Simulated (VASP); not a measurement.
Calculation: PBE GGA, VASP's PBE PAW potentials (set 64) (plane waves; VASP).

VASP ran on this input.

### KPOINTS
```
K-points
0
gamma
  4 4 1
0 0 0
```

**POSCAR**
```
BaTe(100) slab
1
    5.0125986597     0.0000000000     0.0000000000
    0.0000000000     5.0125986597    -0.0000000000
   -0.0000000000    -0.0000000000    29.3682406660
Ba Te
4 4
Direct
  0.0000000000   0.5000000000   0.3189660000
  0.5000000000   0.0000000000   0.4396550000
  0.0000000000   0.5000000000   0.5603450000
  0.5000000000   0.0000000000   0.6810340000
  0.0000000000   0.5000000000   0.4396550000
  0.5000000000   0.0000000000   0.3189660000
  0.0000000000   0.5000000000   0.6810340000
  0.5000000000   0.0000000000   0.5603450000
```

**INCAR**
```
ALGO = Normal
DIPOL = 0.5 0.5 0.5
EDIFF = 1E-5
EDIFFG = -0.03
ENCUT = 400
GGA = PE
IBRION = 2
IDIPOL = 3
ISIF = 2
ISMEAR = 0
LASPH = .TRUE.
LCHARG = .FALSE.
LDIPOL = .TRUE.
LMAXMIX = 4
LREAL = .FALSE.
LWAVE = .TRUE.
NELM = 100
NELMIN = 4
NSW = 50
PREC = Normal
SIGMA = 0.05
SYSTEM = BaTe(100) slab
```

POTCAR, in this order: Ba_sv Te (PBE.64 set). Program: vasp_std.

What will the output report for the number of irreducible k-points (NKPTS), largest plane-wave count, number of space-group operations, FFT grid (NGX, NGY, NGZ)?

```json
{
 "number of irreducible k-points (NKPTS)": "6",
 "largest_plane_wave_count": "13456",
 "number_of_space_group_operations": "16",
 "FFT grid (NGX, NGY, NGZ)": "28 × 28 × 144"
}
```

The cell is a thin slab with vacuum, built from BaTe (rock salt): (100) face.
